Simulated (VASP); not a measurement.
Calculation: LDA (Ceperley-Alder, Perdew-Zunger), VASP's LDA PAW potentials (set 64) (plane waves; VASP).

A VASP calculation is set up with these files.

**KPOINTS**
```
k-points along high-symmetry lines
15
Line-mode
Reciprocal
  0.000000   0.000000   0.000000 ! GAMMA
  0.000000   0.500000   0.000000 ! X

  0.000000   0.500000   0.000000 ! X
  0.500000   0.500000   0.000000 ! M

  0.500000   0.500000   0.000000 ! M
  0.000000   0.000000   0.000000 ! GAMMA

  0.000000   0.000000   0.000000 ! GAMMA
  0.500000   0.500000   0.500000 ! R

  0.500000   0.500000   0.500000 ! R
  0.000000   0.500000   0.000000 ! X

  0.500000   0.500000   0.500000 ! R
  0.500000   0.500000   0.000000 ! M
```

### INCAR
```
# general
SYSTEM =V3Si
PREC   =Accurate
ENCUT  =400   # plane-wave cut-off (eV)
LREAL  =.False.
LASPH  =.True.   # aspherical one-centre terms
ICHARG =11   # fixed density

# electronic loop
EDIFF  =1E-7
NELM   =100   # most electronic steps
ALGO   =Normal   # blocked Davidson
LMAXMIX=4

# smearing
ISMEAR =0   # Gaussian
SIGMA  =0.05   # width (eV)

# output
LWAVE  =.False.
LCHARG =.False.
LORBIT =11   # lm-projected
```

File POSCAR:
```
V3Si
1.0
  4.6011871184   0.0000000000   0.0000000000
  0.0000000000   4.6011871184   0.0000000000
  0.0000000000   0.0000000000   4.6011871184
V Si
6 2
Direct
  0.2500000000   0.0000000000   0.5000000000
  0.5000000000   0.2500000000   0.0000000000
  0.5000000000   0.7500000000   0.0000000000
  0.7500000000   0.0000000000   0.5000000000
  0.0000000000   0.5000000000   0.7500000000
  0.0000000000   0.5000000000   0.2500000000
  0.5000000000   0.5000000000   0.5000000000
  0.0000000000   0.0000000000   0.0000000000
```

POTCAR, in this order: V_sv Si (LDA.64 set). Program: vasp_std. Read from the step before: CHGCAR.

**Question.** What will the output report for the number of irreducible k-points (NKPTS), number of bands (NBANDS), largest plane-wave count, number of space-group operations, FFT grid (NGX, NGY, NGZ)?

**Answer.** 
| Quantity | Value |
|---|---|
| number of irreducible k-points (NKPTS) | 90 |
| number of bands (NBANDS) | 51 |
| largest plane-wave count | 1800 |
| number of space-group operations | 48 |
| FFT grid (NGX, NGY, NGZ) | 30 × 30 × 30 |

The compound is V3Si in the A15 structure. It was relaxed first, which changed the volume by -7 %. The run is not spin-polarised, so no magnetic state was tried.
